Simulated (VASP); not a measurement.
Data:

```xyz
4
Lattice="1.6476 -5.4645 0.0000 1.6476 5.4645 0.0000 0.0000 0.0000 4.5432" Properties=species:S:1:pos:R:3 pbc="T T T"
P      1.6476     1.0477     4.1397
P      1.6476    -1.0477     0.4035
P      1.6476     4.4168     1.8681
P      1.6476    -4.4168     2.6751
```

All values below come from PBE GGA, VASP's PBE PAW potentials (set 64) (plane waves; VASP). Run with 300 eV cut-off, 8×8×6 Γ-centred mesh, Gaussian smearing of 0.14 eV, potentials P.

What does the run give for the energy per atom (σ→0), pressure, largest force, band gap (on the k-mesh) with the smallest direct gap where there is one?

```
Item                                                  Value
-----------------------------------  ----------------------
band gap (on the k-mesh)                            0.11 eV
smallest direct gap (on the k-mesh)                 0.11 eV
energy per atom (σ→0)                -518.0 kJ/mol of atoms
pressure                                          15.2 kbar
largest force                                    0.304 eV/Å
```

The absolute energy has meaning only against runs of the same code, potentials and settings.

The structure comes from a computed database's P entry; how it stands against other phases isn't given here. It is black phosphorus, in a scaled cell that was not relaxed at this level, so the pressure and forces aren't those of the equilibrium crystal. The pressure also carries a Pulay error from the low cut-off.
